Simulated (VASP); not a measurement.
OSZICAR of a VASP run on SnS2 (1T layered):

**OSZICAR**
```
       N       E                     dE             d eps       ncg     rms          rms(c)
DAV:   1     0.188952849109E+03    0.18895E+03   -0.11122E+04  1727   0.151E+03
DAV:   2     0.116558840549E+02   -0.17730E+03   -0.17403E+03  1939   0.362E+02
DAV:   3    -0.685934197965E+01   -0.18515E+02   -0.18004E+02  2143   0.115E+02
DAV:   4    -0.742816870786E+01   -0.56883E+00   -0.56784E+00  2205   0.215E+01
DAV:   5    -0.744382751205E+01   -0.15659E-01   -0.15658E-01  2690   0.341E+00    0.764E+00
RMM:   6    -0.690752412111E+01    0.53630E+00   -0.92227E-01  1904   0.718E+00    0.524E+00
RMM:   7    -0.690399857155E+01    0.35255E-02   -0.47989E-01  1796   0.348E+00    0.253E+00
RMM:   8    -0.690082889507E+01    0.31697E-02   -0.56116E-02  1929   0.261E+00    0.173E-01
RMM:   9    -0.690031946820E+01    0.50943E-03   -0.14907E-02  2076   0.107E+00    0.164E-01
RMM:  10    -0.690037266398E+01   -0.53196E-04   -0.31150E-03  2207   0.490E-01    0.121E-01
RMM:  11    -0.690030615326E+01    0.66511E-04   -0.60519E-04  2008   0.186E-01    0.285E-02
RMM:  12    -0.690032156683E+01   -0.15414E-04   -0.11703E-04  2007   0.862E-02    0.139E-02
RMM:  13    -0.690032385890E+01   -0.22921E-05   -0.16423E-05  1216   0.335E-02
   1 F= -.69003239E+01 E0= -.69003239E+01  d E =-.690032E+01
       N       E                     dE             d eps       ncg     rms          rms(c)
DAV:   1    -0.690040142302E+01   -0.79856E-04   -0.55918E-03  2075   0.339E-01    0.217E-02
RMM:   2    -0.690041616856E+01   -0.14746E-04   -0.18162E-04  1637   0.862E-02    0.876E-03
RMM:   3    -0.690041920929E+01   -0.30407E-05   -0.36321E-05  1474   0.412E-02    0.604E-03
RMM:   4    -0.690041928707E+01   -0.77776E-07   -0.66017E-06   926   0.194E-02
   2 F= -.69004193E+01 E0= -.69004193E+01  d E =-.954282E-04
```

**Question.** Which electronic solver shows in the log?

**Answer.** It is blocked Davidson (ALGO = Normal, or the opening steps of other solvers) and then RMM-DIIS (ALGO = Fast or VeryFast). The INCAR had ALGO = Fast.

**Question.** Can the final energy be trusted as converged?

**Answer.** The run converged. It stopped with EDIFF = 1E-5, NELM = 100, NSW = 20 and EDIFFG = -0.03 after 2 ionic steps (optB88-vdW, plane waves, VASP's PBE PAW potentials (set 64)).

The compound is SnS2 in the 1T layered structure. This run relaxes the ions in a fixed cell. Symmetry was kept, so distortions that lower it aren't found.
